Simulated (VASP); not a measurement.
# Li: single point with PBE

Crystal: Li.

```
Li
1.0
    -1.71542    1.71542    1.71542
     1.71542   -1.71542    1.71542
     1.71542    1.71542   -1.71542
Li
1
Direct
  0.00000 0.00000 0.00000
```

```yaml
Program: VASP 6.6.1
Task: single point
Functional: PBE
Potentials_or_basis: VASP PAW PBE potentials, release 64 (Li_sv)
Cutoff: 520 eV
k_mesh: 10 × 10 × 10
Occupations: fermi-dirac, width 0.1 eV
Spin: no spin polarisation
```

The band gap on the k mesh is none (metal or under the smearing width).

Levels at points of the mesh, in eV from the Fermi level:
| k point | band 1 | band 2 | band 3 | band 4 | band 5 |
| --- | --- | --- | --- | --- | --- |
| (0.00, 0.00, 0.00) | -46.53 | -3.58 | 14.64 | 14.64 | 14.64 |
| (0.50, 0.00, 0.00) | -46.51 | 0.23 | 3.26 | 10.38 | 11.86 |
| (0.50, 0.50, 0.50) | -46.50 | 5.52 | 5.52 | 5.52 | 7.78 |

It took 3.6 s on 1 thread of AMD EPYC 9R45 96-Core Processor (Zen 5), with other jobs on the host, peak memory 0.1 GiB.
